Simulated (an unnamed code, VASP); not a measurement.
# One calculation of PdC18, two programs

```
CELL_PARAMETERS angstrom
7.39800 0.00000 0.00000
-3.69900 6.40686 0.00000
0.00000 0.00000 11.00000
ATOMIC_POSITIONS crystal
C 0.99826 0.99509 0.09014
C 0.22090 0.10608 0.08966
C 0.99926 0.32775 0.09881
C 0.22318 0.44024 0.09230
C 0.99922 0.66416 0.09231
C 0.22137 0.77311 0.08844
C 0.33160 0.99535 0.08781
C 0.55391 0.10564 0.08842
C 0.33190 0.32875 0.09012
C 0.55411 0.43929 0.09014
C 0.33212 0.66238 0.08844
C 0.55437 0.77264 0.08786
C 0.66464 0.99492 0.08844
C 0.88677 0.10388 0.09228
C 0.66286 0.32776 0.09231
C 0.88673 0.44024 0.09886
C 0.66508 0.66190 0.08972
C 0.88775 0.77292 0.09016
Pd 0.94327 0.38371 0.28378
```

Alike in both runs: functional r2SCAN; dispersion D3(BJ); k mesh 2 × 2 × 1; occupations fermi-dirac, width 0.05 eV; no spin polarisation.

The unnamed code relaxed the structure, and its values are those at the end. VASP's run is a single point on that final structure, the one shown.

```csv
,VASP,unnamed code
version,VASP 6.6.1,unnamed code
potentials or method,"VASP PAW PBE potentials, release 64 (C, Pd)","scalar-relativistic, plane waves, PAW"
plane-wave cutoff (eV),520,500
valence electrons in the cell,82,90
```

The unnamed code gave:

| Property | Result |
| --- | --- |
| rms of the force components (eV/Å) | 0.006 |
| dispersion energy (meV/atom) | -39.1 |

**Question.** Which values does VASP return?

**Answer.** rms of the force components (eV/Å): 0.009; dispersion energy (meV/atom): -39.1.

With one functional, cell and mesh, what is left measures potentials, basis and numerics. The two sets of potentials don't hold the same shells in valence. The unnamed code warned: «dispersion_damping_borrowed».

Caveats: the k mesh is coarse (spacing up to 0.49 Å⁻¹), so the values aren't converged; the PAW data sets were made with another functional, which shifts forces and pressure a little (VASP). r2SCAN opens gaps a little over a GGA but as a rule still falls short of measured ones.

Cost of the runs:

|  | unnamed code | VASP |
| --- | --- | --- |
| wall time | 5.5 min | not given |
| run on | 2 threads | 1 core |
| processor | AMD EPYC 7R43 (Zen 3) | Intel Xeon Platinum 8488C (Sapphire Rapids) |
| launch command | `dft run input.yaml --threads 2 --pin off --max-ram 5120MiB --backend cpu --events-out ev --progress --plain --runs-dir out` | `mpirun -np 1 vasp_std > vasp.out` |

Each run was timed once on a shared host, so it is rough. The unnamed code's time covers its whole relaxation, of 8 steps. The unnamed code was a development build.
